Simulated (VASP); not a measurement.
# VZnIn (VZnIn in the AlB2 type) (P-6m2) in VASP: a series of runs, part 2 of 2

VASP 6.6.1. Earlier steps stand in the parts before.

### Step 4. Relaxation of cell and atoms, PBE

INCAR reads:

```
SYSTEM = VZnIn
PREC = Accurate ; ENCUT = 600
EDIFF = 1E-7 ; ISMEAR = 0
SIGMA = 0.1 ; LREAL = .False.
LASPH = .True. ; NELM = 80
ALGO = Fast ; ISIF = 3
LWAVE = .False. ; LCHARG = .False.
GGA = PE ; IBRION = 2
NSW = 100 ; EDIFFG = -0.005
```

KPOINTS reads:

```
Automatic mesh
0
Gamma
  9 9 10
  0 0 0
```

POSCAR reads:

```
VZnIn
1.0
    4.5052558576      0.0000000000      0.0000000000
   -2.2526279288      3.9016660232      0.0000000000
    0.0000000000      0.0000000000      2.8797828869
V In Zn
1 1 1
Direct
    0.0000000000      0.0000000000      0.0000000000
    0.3333333333      0.6666666667      0.5000000000
    0.6666666667      0.3333333333      0.5000000000
```

Potentials or basis: VASP PAW PBE potentials, release 64 (V_sv, In_d, Zn).

Started as:

```
> cat potpaw_PBE.64/V_sv/POTCAR potpaw_PBE.64/In_d/POTCAR potpaw_PBE.64/Zn/POTCAR > POTCAR
> mpirun -np 1 vasp_std > vasp.out
```

OUTCAR:

```text
SYSTEM = VZnIn
   PREC = Accurate
   ENCUT = 600
   EDIFF = 1E-7
   ISMEAR = 0
   LREAL = .False.
   LASPH = .True.
   NELM = 80
   ISIF = 3
   GGA = PE
   IBRION = 2
   NSW = 100
   EDIFFG = -0.005

 ion  position               nearest neighbor table
   1  0.000  0.000  0.000-   2 2.97   3 2.97   2 2.97   3 2.97   2 2.97   2 2.97   3 2.97   3 2.97
                             3 2.97   3 2.97   2 2.97   2 2.97
   2  0.333  0.667  0.500-   3 2.60   3 2.60   3 2.60   1 2.97   1 2.97   1 2.97   1 2.97   1 2.97
                             1 2.97
   3  0.667  0.333  0.500-   2 2.60   2 2.60   2 2.60   1 2.97   1 2.97   1 2.97   1 2.97   1 2.97
                             1 2.97

  LATTYP: Found a hexagonal cell.
 ALAT       =     4.5052558576
 C/A-ratio  =     0.6392051812

  Lattice vectors:

 A1 = (   4.5052558576,   0.0000000000,   0.0000000000)
 A2 = (  -2.2526279288,   3.9016660232,   0.0000000000)
 A3 = (   0.0000000000,   0.0000000000,   2.8797828869)

Analysis of symmetry for initial positions (statically):
=====================================================================
 Subroutine PRICEL returns:
 Original cell was already a primitive cell.

 Routine SETGRP: Setting up the symmetry group for a
 hexagonal supercell.
[... 179 lines left out ...]
  -------------------------------------------------------------------------------------
  Total        0.0964643      0.0964643      0.1052401      0.0000000      0.0000000     -0.0000000
  in kB        3.0531482      3.0531482      3.3309085      0.0000000      0.0000000     -0.0000000
  external PRESSURE =       3.1457350 kB  Pullay stress =       0.0000000 kB
[... 98 lines left out ...]
--------------------------------------- Ionic step        4  -------------------------------------------

 number of electron      37.9999982 magnetization

 Free energy of the ion-electron system (eV)
  ---------------------------------------------------
  ext. energy  EPLUGINS =         0.00000000
  ---------------------------------------------------
  free energy    TOTEN  =       -11.78610441 eV

  energy without entropy =      -11.75927691  energy(sigma->0) =      -11.77269066

 E-fermi :   7.7228     XC(G=0): -11.7453

 val. band max:        7.7173439116   @ k =   0.4444  -0.0000   0.1000
 cond. band min:       7.7285630436   @ k =   0.3333   0.2222   0.1000
 fundamental gap:      0.0112191320
 Fermi energy:         7.7227794888

 k-point     1 :       0.0000    0.0000    0.0000
  band No.  band energies     occupation
      1     -56.5651      2.00000
      2     -30.4699      2.00000
      3     -30.4699      2.00000
      4     -30.1840      2.00000
      5      -7.3868      2.00000
      6      -6.8755      2.00000
[... 613 lines left out ...]
     22       8.7690      0.00000
     23      13.8528      0.00000

 [... further k-points ...]

------------------------ aborting loop because EDIFF is reached ----------------------------------------

  FORCE on cell =-STRESS in cart. coord.  units (eV):
  Direction    XX          YY          ZZ          XY          YZ          ZX
  --------------------------------------------------------------------------------------
  -------------------------------------------------------------------------------------
  Total       -0.0082134     -0.0082134      0.0032722      0.0000000      0.0000000     -0.0000000
  in kB       -0.2591631     -0.2591631      0.1032498      0.0000000      0.0000000     -0.0000000
  external PRESSURE =      -0.1383588 kB  Pullay stress =       0.0000000 kB
[... 18 lines left out ...]
  FREE ENERGIE OF THE ION-ELECTRON SYSTEM (eV)
  ---------------------------------------------------
  free  energy   TOTEN  =       -11.7861044102 eV

  energy  without entropy=      -11.7592769051  energy(sigma->0) =      -11.77269066

 reached required accuracy - stopping structural energy minimisation
```

OSZICAR:

```text
N       E                     dE             d eps       ncg     rms          rms(c)
DAV:   1     0.348489960973E+03    0.34849E+03   -0.21164E+04  3320   0.260E+03
[... 44 lines left out ...]
DAV:   1    -0.117861391957E+02   -0.34286E-04   -0.65306E-04  4071   0.371E-01    0.486E-02
RMM:   2    -0.117861248949E+02    0.14301E-04   -0.27452E-04  3380   0.144E-01    0.329E-02
RMM:   3    -0.117861062944E+02    0.18600E-04   -0.45486E-05  3414   0.587E-02    0.761E-03
RMM:   4    -0.117861050383E+02    0.12561E-05   -0.61122E-06  3548   0.243E-02    0.405E-03
RMM:   5    -0.117861045825E+02    0.45578E-06   -0.14762E-06  3256   0.826E-03    0.195E-03
RMM:   6    -0.117861043757E+02    0.20684E-06   -0.37087E-07  2480   0.694E-03    0.809E-04
RMM:   7    -0.117861044102E+02   -0.34478E-07   -0.15094E-07  2041   0.394E-03
   4 F= -.11786104E+02 E0= -.11772691E+02  d E =-.137476E-03
```

CONTCAR:

```text
VZnIn
   1.00000000000000
     4.5097245287056875   -0.0000000000000000   -0.0000000000000000
    -2.2548622643528438    3.9055360058985933    0.0000000000000000
     0.0000000000000000    0.0000000000000000    2.8828991454994886
  V               In              Zn
     1     1     1
Direct
     1.0000000000000000    0.0000000000000000    0.0000000000000000
     0.3333333332999970    0.6666666667000030    0.5000000000000000
     0.6666666667000030    0.3333333332999970    0.5000000000000000

  0.00000000E+00  0.00000000E+00  0.00000000E+00
  0.00000000E+00  0.00000000E+00  0.00000000E+00
  0.00000000E+00  0.00000000E+00  0.00000000E+00
```

It took 5.3 min on 1 thread of Intel Xeon Platinum 8259CL at 2.50GHz (Skylake/Cascade Lake), shared host; peak memory 0.27 GiB.

What came out:

```yaml
Free_energy: -11.7861 eV
Relaxed_volume: 16.93 Å³/atom
Relaxed_cell: a = 4.510 Å, b = 4.510 Å, c = 2.883 Å, α = 90.00°, β = 90.00°, γ = 120.00°
Space_group_after_relaxing_to_0.05_Å: P-6m2 (No. 187)
Energy_gained_by_relaxing: 0.0 meV/atom
Ionic_steps: 4
Pressure_after_relaxing: 0.0 GPa
Band_gap_on_the_k_mesh: zero (band 19 reaches 8.73 eV, above the bottom of band 20 at 7.33 eV)
```

Step by step:
```tsv
step	energy change (eV)	largest force (eV/Å)	pressure (GPa)	volume (Å³)
1	0.0000	0.0000	0.31	50.62
2	-0.0001	0.0000	-0.19	50.86
3	-0.0001	0.0000	0.02	50.76
4	-0.0001	0.0000	-0.01	50.78
```

Final structure:
```cif
data_structure
_symmetry_space_group_name_H-M 'P 1'
_symmetry_Int_Tables_number 1
_cell_length_a 4.5097
_cell_length_b 4.5097
_cell_length_c 2.8829
_cell_angle_alpha 90.000
_cell_angle_beta 90.000
_cell_angle_gamma 120.000
_cell_volume 50.78
loop_
_atom_site_label
_atom_site_type_symbol
_atom_site_fract_x
_atom_site_fract_y
_atom_site_fract_z
_atom_site_occupancy
V1 V 0.00000 0.00000 0.00000 1
In1 In 0.33333 0.66667 0.50000 1
Zn1 Zn 0.66667 0.33333 0.50000 1
```

Levels at points of the mesh, in eV from the Fermi level:
| k point | band 17 | band 18 | band 19 | band 20 | band 21 | band 22 |
| --- | --- | --- | --- | --- | --- | --- |
| (0.00, 0.00, 0.00) | -2.22 | -1.17 | 0.52 | 1.19 | 1.19 | 2.12 |
| (0.00, 0.00, 0.50) | -0.84 | -0.84 | 0.18 | 0.18 | 2.54 | 3.18 |

Caveat: spin-orbit coupling is left out, which moves the levels of the heavy elements.

### Step 5. Relaxation of cell and atoms, PBE

INCAR reads:

```
SYSTEM = VZnIn
ALGO     = Fast           ! electronic algorithm
EDIFF    = 1E-6           ! SCF threshold, eV
EDIFFG   = -0.001         ! ionic threshold
ENCUT    = 600            ! plane-wave cutoff, eV
GGA      = PE             ! functional
IBRION   = 2              ! ionic algorithm
ISIF     = 3              ! what is computed and relaxed
ISMEAR   = 1              ! smearing method
LASPH    = .True.         ! aspherical terms in the spheres
LCHARG   = .False.        ! write CHGCAR
LREAL    = .False.        ! projectors in reciprocal space
LWAVE    = .False.        ! write WAVECAR
NELM     = 80             ! most SCF steps
NSW      = 80             ! ionic steps
PREC     = Accurate       ! precision mode
SIGMA    = 0.2            ! smearing width, eV
```

KPOINTS reads:

```
k-points
0
Gamma
  9 9 10
  0 0 0
```

POSCAR reads:

```
VZnIn
1.0
    4.5060617250      0.0000000000      0.0000000000
   -2.2530308625      3.9023639249      0.0000000000
    0.0000000000      0.0000000000      2.8818744198
V In Zn
1 1 1
Direct
    0.0000000000      0.0000000000      0.0000000000
    0.3333333333      0.6666666667      0.5000000000
    0.6666666667      0.3333333333      0.5000000000
```

Started as:

```
> cat potpaw_PBE.64/V_sv/POTCAR potpaw_PBE.64/In_d/POTCAR potpaw_PBE.64/Zn/POTCAR > POTCAR
> mpirun -np 1 vasp_std > vasp.out
```

Wall time 5.7 min (1 thread of Intel Xeon Platinum 8259CL at 2.50GHz (Skylake/Cascade Lake), shared host); peak memory 0.27 GiB.

It converged, with:

- Free energy: -11.7779 eV
- Relaxed volume: 16.92 Å³/atom
- Relaxed cell: a = 4.509 Å, b = 4.509 Å, c = 2.883 Å, α = 90.00°, β = 90.00°, γ = 120.00°
- Space group after relaxing (to 0.05 Å): P-6m2 (No. 187)
- Energy gained by relaxing: 0.0 meV/atom
- Ionic steps: 9
- Pressure after relaxing: 0.0 GPa
- Band gap on the k mesh: zero (band 19 reaches 8.74 eV, above the bottom of band 20 at 7.33 eV)

Final structure:
```
V In Zn
1.0
     4.50908    0.00000    0.00000
    -2.25454    3.90498    0.00000
     0.00000    0.00000    2.88334
V In Zn
1 1 1
Cartesian
  0.0000 0.0000 0.0000
  0.0000 2.6033 1.4417
  2.2545 1.3017 1.4417
```

Levels at points of the mesh, in eV from the Fermi level:
```tsv
k point	band 16	band 17	band 18	band 19	band 20	band 21	band 22	band 23
(0.00, 0.00, 0.00)	-2.22	-2.22	-1.17	0.53	1.19	1.19	2.12	2.12
(0.00, 0.00, 0.50)	-4.71	-0.84	-0.84	0.18	0.18	2.55	3.18	3.18
```

Caveat: spin-orbit coupling is left out, which moves the levels of the heavy elements.

### Step 6. The runs side by side

| task | cell | cutoff (eV) | smearing | gap on the mesh (eV) | pressure (GPa) | relaxed volume (Å³/atom) |
| --- | --- | --- | --- | --- | --- | --- |
| single point | a = 4.506, b = 4.506, c = 2.882 Å, angles 90.0, 90.0, 120.0°, 3 atoms | 520 | gaussian 0.1 eV | none | 0.1 | - |
| single point | a = 4.506, b = 4.506, c = 2.882 Å, angles 90.0, 90.0, 120.0°, 3 atoms | 520 | methfessel-paxton 0.2 eV | none | 0.2 | - |
| relaxation of cell and atoms | relaxed from a = 4.505, b = 4.505, c = 2.880 Å, angles 90.0, 90.0, 120.0°, 3 atoms | 600 | gaussian 0.1 eV | none | 0.0 | 16.93 |
| relaxation of cell and atoms | relaxed from a = 4.506, b = 4.506, c = 2.882 Å, angles 90.0, 90.0, 120.0°, 3 atoms | 600 | methfessel-paxton 0.2 eV | none | 0.0 | 16.92 |

Alike in all rows: level PBE; potentials or basis VASP PAW PBE potentials, release 64 (V_sv, In_d, Zn); no spin polarisation; k mesh 9 × 9 × 10.

Caveats: spin-orbit coupling is left out, which moves the levels of the heavy elements.

Total energies depend on the potentials used, so only differences within one code and one set of settings carry meaning.
